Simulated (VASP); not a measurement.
Computed with PBEsol GGA, VASP's PBE PAW potentials (set 64) (plane waves; VASP 6.6.1).

VASP ran on this input.

File KPOINTS:
```
K-points
0
G
  12 12 12
0 0 0
```

INCAR:
```
SYSTEM = TbTe
PREC = Accurate; ENCUT = 400; LREAL = .FALSE.
LASPH = .TRUE.
EDIFF = 1E-7; NELM = 100; ALGO = Normal
LMAXMIX = 6
ISMEAR = -5
GGA = PS
ISIF = 2
LWAVE = .FALSE.; LCHARG = .TRUE.; LORBIT = 11
NEDOS = 601
```

POSCAR:
```
TbTe
1.0
  0.0000000000   3.0442716677   3.0442716677
  3.0442716677   0.0000000000   3.0442716677
  3.0442716677   3.0442716677   0.0000000000
Tb Te
1 1
Cartesian
  0.0000000000   0.0000000000   0.0000000000
  3.0442716677   3.0442716677   3.0442716677
```

POTCAR, in this order: Tb_3 Te (PBE.64 set). Program: vasp_std.

The resulting files:

File OSZICAR:
```
       N       E                     dE             d eps       ncg     rms          rms(c)
DAV:   1     0.368072187260E+02    0.36807E+02   -0.56332E+03  1584   0.914E+02
DAV:   2    -0.896329768589E+01   -0.45771E+02   -0.43547E+02  1944   0.193E+02
DAV:   3    -0.112075740908E+02   -0.22443E+01   -0.22038E+01  2101   0.334E+01
DAV:   4    -0.112577384686E+02   -0.50164E-01   -0.48954E-01  2143   0.505E+00
DAV:   5    -0.112590847095E+02   -0.13462E-02   -0.12621E-02  2195   0.588E-01    0.204E+01
DAV:   6    -0.112418095560E+02    0.17275E-01   -0.56639E-02  2164   0.157E+00    0.125E+01
DAV:   7    -0.112475567002E+02   -0.57471E-02   -0.39004E-02  2381   0.155E+00    0.273E-01
DAV:   8    -0.112458892684E+02    0.16674E-02   -0.88144E-03  1908   0.608E-01    0.798E-02
DAV:   9    -0.112459122030E+02   -0.22935E-04   -0.40940E-04  1960   0.171E-01    0.691E-02
DAV:  10    -0.112459109773E+02    0.12257E-05   -0.78474E-06  1937   0.233E-02    0.188E-02
DAV:  11    -0.112459110851E+02   -0.10783E-06   -0.87648E-07  2020   0.898E-03    0.984E-03
DAV:  12    -0.112459108815E+02    0.20363E-06   -0.13716E-07  1217   0.251E-03    0.336E-03
DAV:  13    -0.112459106170E+02    0.26451E-06   -0.77166E-08  1259   0.234E-03    0.183E-03
DAV:  14    -0.112459106549E+02   -0.37938E-07   -0.10162E-08  1059   0.107E-03
   1 F= -.11245911E+02 E0= -.11245911E+02  d E =0.000000E+00
```

### OUTCAR
```
------------------------ aborting loop because EDIFF is reached ----------------------------------------
  FORCE on cell =-STRESS in cart. coord.  units (eV):
  Direction    XX          YY          ZZ          XY          YZ          ZX
  --------------------------------------------------------------------------------------
  Total        0.0010838      0.0010838      0.0010838      0.0000000      0.0000000     -0.0000000
  in kB        0.0307733      0.0307733      0.0307733      0.0000000      0.0000000     -0.0000000
  external PRESSURE =       0.0307733 kB  Pullay stress =       0.0000000 kB
  volume of cell :       56.43
      direct lattice vectors                 reciprocal lattice vectors
     0.000000000  3.044271668  3.044271668    -0.164242898  0.164242898  0.164242898
     3.044271668  0.000000000  3.044271668     0.164242898 -0.164242898  0.164242898
     3.044271668  3.044271668  0.000000000     0.164242898  0.164242898 -0.164242898
  FREE ENERGIE OF THE ION-ELECTRON SYSTEM (eV)
  ---------------------------------------------------
  free  energy   TOTEN  =       -11.2459106549 eV

  energy  without entropy=      -11.2459106549  energy(sigma->0) =      -11.24591065

 total charge

# of ion       s       p       d       tot
------------------------------------------
    1        0.232   6.393   1.256   7.881
    2        1.335   2.145   0.048   3.528
--------------------------------------------------
tot          1.567   8.537   1.305  11.409
```
(Selected blocks of OUTCAR.)

### OUTCAR
```
 val. band max:        6.9838925567   @ k =  -0.1667   0.0833   0.0000

 cond. band min:       6.9068908611   @ k =  -0.0833   0.0833   0.0000


 Fermi energy:         6.8914241417

 k-point     1 :       0.0000    0.0000    0.0000
  band No.  band energies     occupation
      1     -16.7694      2.00000
      2     -16.7694      2.00000
      3     -16.7694      2.00000
      4      -6.4379      2.00000
      5       4.7477      2.00000
      6       4.7477      2.00000
      7       4.7477      2.00000
      8       6.5613      2.00000
      9       6.5613      2.08803
     10       6.5613      2.11398
     11       7.2478      0.00000

 k-point     2 :       0.0833    0.0000    0.0000
  band No.  band energies     occupation
      1     -16.7817      2.00000
      2     -16.7699      2.00000
      3     -16.7699      2.00000
      4      -6.3676      2.00000
      5       4.1765      2.00000
      6       4.4483      2.00000
      7       4.4483      2.00000
      8       6.6931      2.00000
      9       6.6931      1.91256
     10       6.7181      1.46285
     11       7.6393      0.00000

 k-point     3 :       0.1667    0.0000    0.0000
  band No.  band energies     occupation
      1     -16.8149      2.00000
      2     -16.7713      2.00000
      3     -16.7713      2.00000
      4      -6.1678      2.00000
      5       3.1309      2.00000
      6       3.8872      2.00000
      7       3.8872      2.00000
      8       6.8789      1.63746
      9       6.9921      0.05009
     10       6.9921      0.03749
     11       8.5603      0.00000

 k-point     4 :       0.2500    0.0000    0.0000
  band No.  band energies     occupation
      1     -16.8595      2.00000
      2     -16.7731      2.00000
      3     -16.7731      2.00000
      4      -5.8727      2.00000
      5       2.0952      2.00000
      6       3.3597      2.00000
      7       3.3597      2.00000
      8       7.0796     -0.02820
      9       7.4341      0.00000
...
```

The 4f electrons are frozen in the core of the lanthanide potential, so 4f levels, which can set the real gap, and their magnetism are missing. For a metal the tetrahedron method with Blöchl corrections gives inexact stress and forces. Unless said otherwise, spin-orbit coupling is left out, though it shifts the bands of the heavy elements here.

The structure comes from a computed database's TbTe entry (Fm-3m); how it stands against other phases isn't given here. It was relaxed first. The electron count is odd and the run is not spin-polarised, which forces a metal.
